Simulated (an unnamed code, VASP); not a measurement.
# ReS2: VASP beside the unnamed code, part 2 of 2

One calculation is typed for both programs; each brings its own data sets. How far apart do they land? The cell is taken from a series of runs on this material, whose earlier steps may have relaxed, scaled, displaced or heated it; both programs get it as it stands.

VASP 6.6.1 and the unnamed code.

So far: Set-up; the unnamed code: zone-centre phonons, PBEsol; VASP: zone-centre phonons, PBEsol.

### 3. VASP: zone-centre phonons, PBEsol (continued)

Level of this step: PBEsol, no spin polarisation; plane waves and PAW (Re, S) (VASP).

Numbers of over 12 decimals in the logs are rounded to 6 here.

Parts of OUTCAR (step 3):

```text
ion  position               nearest neighbor table
   1  0.000  0.300  0.333-   3 2.39   3 2.39   5 2.39   5 2.39   4 2.44   6 2.44   2 2.80   2 2.80

  LATTYP: Found a simple orthorhombic cell.
 ALAT       =     2.9929558351
 B/A-ratio  =     1.8790103291
 C/A-ratio  =    10.0235358130

 Subroutine GETGRP returns: Found  4 space group operations
 (whereof  2 operations were pure point group operations)

The static configuration has the point symmetry C_1h.
 The point group associated with its full space group is C_2v.

 Found     28 irreducible k-points:

   k-points           NKPTS =     28   k-points in BZ     NKDIM =     28   number of bands    NBANDS=     25

   dimension x,y,z NGX =    24 NGY =   48 NGZ =  240
   dimension x,y,z NGXF=    48 NGYF=   96 NGZF=  480

   ENCUT  =  600.0 eV  44.10 Ry    6.64 a.u.   5.98 11.23 59.92*2*pi/ulx,y,z

   NELECT =      38.0000    total number of electrons

 k-points in reciprocal lattice and weights: Automatic mesh
   0.00000000  0.00000000  0.00000000       0.014
   0.08333333  0.00000000  0.00000000       0.028
   0.16666667  0.00000000  0.00000000       0.028
   0.25000000  0.00000000  0.00000000       0.028
   0.33333333  0.00000000  0.00000000       0.028
   0.41666667  0.00000000  0.00000000       0.028
   0.50000000  0.00000000  0.00000000       0.014
   0.00000000  0.16666667  0.00000000       0.028
   0.08333333  0.16666667  0.00000000       0.056
[...]
0.41666667  0.50000000  0.00000000       0.028
   0.50000000  0.50000000  0.00000000       0.014

 average (electrostatic) potential at core
       1 -50.4583       2 -50.1995       3 -95.0681       4 -94.9910       5 -95.0681
       6 -94.9910

  Total        0.4294822      0.4966526      0.4438452      0.0000000      0.0000000      0.0000000
  in kB        1.3627140      1.5758404      1.4082866      0.0000000      0.0000000      0.0000000
  external PRESSURE =       1.4489470 kB  Pullay stress =       0.0000000 kB

  energy-cutoff  :      600.00
  volume of cell :      504.95
      direct lattice vectors                 reciprocal lattice vectors
     2.992955835  0.000000000  0.000000000     0.334117860  0.000000000  0.000000000
     0.000000000  5.623794929  0.000000000     0.000000000  0.177815872  0.000000000
     0.000000000  0.000000000 30.000000000     0.000000000  0.000000000  0.033333333

 POSITION                                       TOTAL-FORCE (eV/Angst)
 -----------------------------------------------------------------------------------
[...]
1.49648      4.95087     10.00000         0.000000     -0.014944      0.000000
      1.49648      0.96001     11.70822         0.000000      0.009844      0.097010
      0.00000      3.68698     11.40098         0.000000     -0.018841      0.046575
      1.49648      0.96001      8.29178         0.000000      0.009844     -0.097010
      0.00000      3.68698      8.59902         0.000000     -0.018841     -0.046575
 -----------------------------------------------------------------------------------
    total drift:                               -0.000000     -0.000277      0.000005

 Eigenvectors and eigenvalues of the dynamical matrix
 ----------------------------------------------------

   1 f  =   12.170158 THz    76.467360 2PiTHz  405.952783 cm-1    50.331708 meV
             X         Y         Z           dx          dy          dz
      0.000000  1.689233 10.000000    -0.000000   -0.200161    0.000000
      1.496478  4.950870 10.000000     0.000000    0.182938    0.000000
      1.496478  0.960009 11.708223    -0.000000   -0.034101   -0.676020
      0.000000  3.686982 11.400978    -0.000000    0.054881   -0.045354
      1.496478  0.960009  8.291777     0.000000   -0.034101    0.676020
      0.000000  3.686982  8.599022    -0.000000    0.054881    0.045354

   2 f  =   11.689915 THz    73.449904 2PiTHz  389.933603 cm-1    48.345583 meV
             X         Y         Z           dx          dy          dz
      0.000000  1.689233 10.000000    -0.000000   -0.040432   -0.000000
      1.496478  4.950870 10.000000     0.000000    0.264228   -0.000000
      1.496478  0.960009 11.708223    -0.000000    0.150496   -0.034431
      0.000000  3.686982 11.400978    -0.000000   -0.420219    0.513669
      1.496478  0.960009  8.291777     0.000000    0.150496    0.034431
      0.000000  3.686982  8.599022    -0.000000   -0.420219   -0.513669

   3 f  =   11.443781 THz    71.903398 2PiTHz  381.723455 cm-1    47.327655 meV
             X         Y         Z           dx          dy          dz
      0.000000  1.689233 10.000000    -0.000000   -0.000000   -0.232054
      1.496478  4.950870 10.000000     0.000000   -0.000000   -0.379374
      1.496478  0.960009 11.708223     0.000000    0.216239    0.551965
      0.000000  3.686982 11.400978    -0.000000   -0.124754    0.184729
      1.496478  0.960009  8.291777     0.000000   -0.216239    0.551965
      0.000000  3.686982  8.599022    -0.000000    0.124754    0.184729

   4 f  =   10.425796 THz    65.507210 2PiTHz  347.767129 cm-1    43.117609 meV
             X         Y         Z           dx          dy          dz
      0.000000  1.689233 10.000000    -0.000000   -0.000000    0.286754
      1.496478  4.950870 10.000000    -0.000000   -0.000000   -0.251108
      1.496478  0.960009 11.708223    -0.000000    0.090904   -0.258786
      0.000000  3.686982 11.400978     0.000000   -0.552776    0.215787
      1.496478  0.960009  8.291777     0.000000   -0.090904   -0.258786
      0.000000  3.686982  8.599022    -0.000000    0.552776    0.215787

   5 f  =   10.357582 THz    65.078606 2PiTHz  345.491743 cm-1    42.835498 meV
             X         Y         Z           dx          dy          dz
      0.000000  1.689233 10.000000     0.000000    0.304773    0.000000
      1.496478  4.950870 10.000000     0.000000    0.095788   -0.000000
      1.496478  0.960009 11.708223    -0.000000    0.023144   -0.045126
      0.000000  3.686982 11.400978    -0.000000   -0.505956   -0.436355
      1.496478  0.960009  8.291777    -0.000000    0.023144    0.045126
      0.000000  3.686982  8.599022    -0.000000   -0.505956    0.436355

   6 f  =    9.515991 THz    59.790735 2PiTHz  317.419292 cm-1    39.354959 meV
             X         Y         Z           dx          dy          dz
      0.000000  1.689233 10.000000    -0.071382   -0.000000    0.000000
      1.496478  4.950870 10.000000    -0.510886   -0.000000    0.000000
      1.496478  0.960009 11.708223     0.105029    0.000000    0.000000
      0.000000  3.686982 11.400978     0.596590   -0.000000   -0.000000
      1.496478  0.960009  8.291777     0.105029    0.000000    0.000000
      0.000000  3.686982  8.599022     0.596590    0.000000   -0.000000

   7 f  =    9.230655 THz    57.997918 2PiTHz  307.901519 cm-1    38.174906 meV
             X         Y         Z           dx          dy          dz
      0.000000  1.689233 10.000000     0.000000    0.000000    0.256385
      1.496478  4.950870 10.000000     0.000000   -0.000000    0.105329
      1.496478  0.960009 11.708223    -0.000000    0.223724    0.148708
      0.000000  3.686982 11.400978    -0.000000   -0.218443   -0.584553
      1.496478  0.960009  8.291777    -0.000000   -0.223724    0.148708
      0.000000  3.686982  8.599022    -0.000000    0.218443   -0.584553

   8 f  =    9.134155 THz    57.391589 2PiTHz  304.682616 cm-1    37.775813 meV
             X         Y         Z           dx          dy          dz
      0.000000  1.689233 10.000000    -0.000000    0.243740    0.000000
      1.496478  4.950870 10.000000    -0.000000    0.305194    0.000000
      1.496478  0.960009 11.708223     0.000000   -0.641505    0.028929
      0.000000  3.686982 11.400978     0.000000   -0.019916    0.104695
      1.496478  0.960009  8.291777     0.000000   -0.641505   -0.028929
      0.000000  3.686982  8.599022     0.000000   -0.019916   -0.104695

   9 f  =    8.819824 THz    55.416591 2PiTHz  294.197676 cm-1    36.475847 meV
             X         Y         Z           dx          dy          dz
      0.000000  1.689233 10.000000     0.492477    0.000000   -0.000000
      1.496478  4.950870 10.000000    -0.076469    0.000000   -0.000000
      1.496478  0.960009 11.708223    -0.604300   -0.000000    0.000000
      0.000000  3.686982 11.400978     0.103107    0.000000    0.000000
      1.496478  0.960009  8.291777    -0.604300   -0.000000   -0.000000
      0.000000  3.686982  8.599022     0.103107    0.000000    0.000000

  10 f  =    8.424405 THz    52.932097 2PiTHz  281.007900 cm-1    34.840524 meV
             X         Y         Z           dx          dy          dz
      0.000000  1.689233 10.000000     0.000000   -0.000000   -0.000000
      1.496478  4.950870 10.000000    -0.000000    0.000000   -0.000000
      1.496478  0.960009 11.708223     0.679813   -0.000000    0.000000
      0.000000  3.686982 11.400978    -0.194561   -0.000000    0.000000
      1.496478  0.960009  8.291777    -0.679813    0.000000   -0.000000
      0.000000  3.686982  8.599022     0.194561    0.000000    0.000000

  11 f  =    7.971519 THz    50.086529 2PiTHz  265.901241 cm-1    32.967537 meV
             X         Y         Z           dx          dy          dz
      0.000000  1.689233 10.000000    -0.000000    0.000000    0.299441
      1.496478  4.950870 10.000000     0.000000   -0.000000   -0.222079
      1.496478  0.960009 11.708223     0.000000    0.533243   -0.175163
      0.000000  3.686982 11.400978     0.000000    0.329793    0.081943
      1.496478  0.960009  8.291777    -0.000000   -0.533243   -0.175163
      0.000000  3.686982  8.599022    -0.000000   -0.329793    0.081943

  12 f  =    7.730419 THz    48.571658 2PiTHz  257.859038 cm-1    31.970432 meV
             X         Y         Z           dx          dy          dz
      0.000000  1.689233 10.000000    -0.000000   -0.000000   -0.000000
      1.496478  4.950870 10.000000     0.000000   -0.000000    0.000000
      1.496478  0.960009 11.708223     0.194561   -0.000000    0.000000
      0.000000  3.686982 11.400978     0.679813   -0.000000   -0.000000
      1.496478  0.960009  8.291777    -0.194561    0.000000    0.000000
      0.000000  3.686982  8.599022    -0.679813    0.000000   -0.000000

  13 f  =    5.686493 THz    35.729292 2PiTHz  189.681003 cm-1    23.517436 meV
             X         Y         Z           dx          dy          dz
      0.000000  1.689233 10.000000     0.000000    0.658957   -0.000000
      1.496478  4.950870 10.000000     0.000000   -0.649847    0.000000
      1.496478  0.960009 11.708223     0.000000   -0.008716   -0.197328
      0.000000  3.686982 11.400978    -0.000000   -0.001849    0.180887
      1.496478  0.960009  8.291777    -0.000000   -0.008716    0.197328
      0.000000  3.686982  8.599022     0.000000   -0.001849   -0.180887
    [... 43 further lines ...]
      1.496478  0.960009  8.291777    -0.000000    0.253076   -0.000046
      0.000000  3.686982  8.599022    -0.000000    0.253009    0.000057

 ELASTIC MODULI CONTR FROM IONIC RELAXATION (kBar)
 Direction    XX          YY          ZZ          XY          YZ          ZX
 --------------------------------------------------------------------------------
 XX        -120.9171   -108.2566   -219.4854      0.0000      0.0000     -0.0000
 YY        -108.2566   -234.6255   -340.0492     -0.0000      0.0000     -0.0000
 ZZ        -219.4854   -340.0492   -552.5712     -0.0000      0.0000     -0.0000
 XY           0.0000     -0.0000     -0.0000    -36.5102      0.0000     -0.0000
 YZ           0.0000      0.0000      0.0000      0.0000   -284.3202     -0.0000
 ZX          -0.0000     -0.0000     -0.0000     -0.0000     -0.0000   -233.7870
 --------------------------------------------------------------------------------
```

This run has no spin polarisation, so a moment on Re, if there is one, isn't seen. The data set Re keeps the semicore shell frozen, which is cheaper and a little less accurate.

### 4. Side by side

Known differences besides the potentials themselves: the unnamed code cuts the interaction across the vacuum, VASP repeats the sheet without a dipole correction; the data sets hold 54 valence electrons in the unnamed code (on its PAW soft_1 files) and 38 in VASP; the cutoff is 420 eV in the unnamed code and 600 eV in VASP; the unnamed code makes its cores anew for this functional, VASP keeps those of its PBE data sets. Total energies have different zeros and are not compared.

The two programs side by side:

| quantity | unnamed code | VASP | difference |
| --- | --- | --- | --- |
| optical mode 1 (cm⁻¹) | 143.3 | 142.6 | +0.53 % |
| optical mode 2 (cm⁻¹) | 152.5 | 152.2 | +0.22 % |
| optical mode 3 (cm⁻¹) | 190.1 | 189.7 | +0.24 % |
| optical mode 4 (cm⁻¹) | 254.8 | 257.9 | -1.17 % |
| optical mode 5 (cm⁻¹) | 262.9 | 265.9 | -1.12 % |
| optical mode 6 (cm⁻¹) | 278.2 | 281.0 | -1.00 % |
| optical mode 7 (cm⁻¹) | 290.9 | 294.2 | -1.13 % |
| optical mode 8 (cm⁻¹) | 301.2 | 304.7 | -1.14 % |
| optical mode 9 (cm⁻¹) | 305.1 | 307.9 | -0.90 % |
| optical mode 10 (cm⁻¹) | 314.3 | 317.4 | -0.98 % |
| optical mode 11 (cm⁻¹) | 342.9 | 345.5 | -0.75 % |
| optical mode 12 (cm⁻¹) | 343.8 | 347.8 | -1.14 % |
| optical mode 13 (cm⁻¹) | 377.0 | 381.7 | -1.24 % |
| optical mode 14 (cm⁻¹) | 386.0 | 389.9 | -1.01 % |
| optical mode 15 (cm⁻¹) | 399.6 | 406.0 | -1.57 % |

Modes are paired by rising frequency, not by their patterns, so a pair may set unlike modes beside each other; they are those without the splitting of longitudinal modes. Where the cell holds vacuum, a pressure given here is an average over it and none of the material.

### 5. What came out

```
r.m.s. difference of the optical zone-centre modes, each program's sorted by frequency (zone-centre phonons, PBEsol) : 3.3 cm⁻¹
difference in optical mode 15 (zone-centre phonons, PBEsol)                                                          : -1.6 %
```

In words: The r.m.s. difference of the optical zone-centre modes, each program's sorted by frequency is 3.3 cm⁻¹ (zone-centre phonons, PBEsol). The data sets hold unlike numbers of valence electrons (54 in the unnamed code and 38 in VASP), so part of the differences may come from the potentials. Among the rows given in per cent, the largest difference of the zone-centre phonons, PBEsol pair is in optical mode 15, -1.6 %. How closely two codes agree says nothing of how well the functional describes the real material.

Measured cost of the runs behind these results (DFPT phonons, PBEsol, ReS2, 6 atoms, k-mesh 12×6×1), on shared hosts:

| program | cutoff | hardware | wall time |
| --- | --- | --- | --- |
| VASP | 600 eV | 2 MPI ranks of Intel Xeon 6975P-C (Granite Rapids) | not given |
| unnamed code | 420 eV | 4 threads of Arm Neoverse V1 | 3.7 min |

[Lines on the potential files, build, host, timing and source positions are cut from VASP's logs without a mark.]

[Logs are printed without paths, hosts, clocks, repeated set-up lines and the standing remarks that a program may print on its own settings, such as how far it seeks lower states.]

[Hosts, paths, dates, database ids (printed as entryN), source tags and the programs' standing remarks are cut or masked in the printed files.]

[VASP runs that did not converge can be left out without a line of their own.]
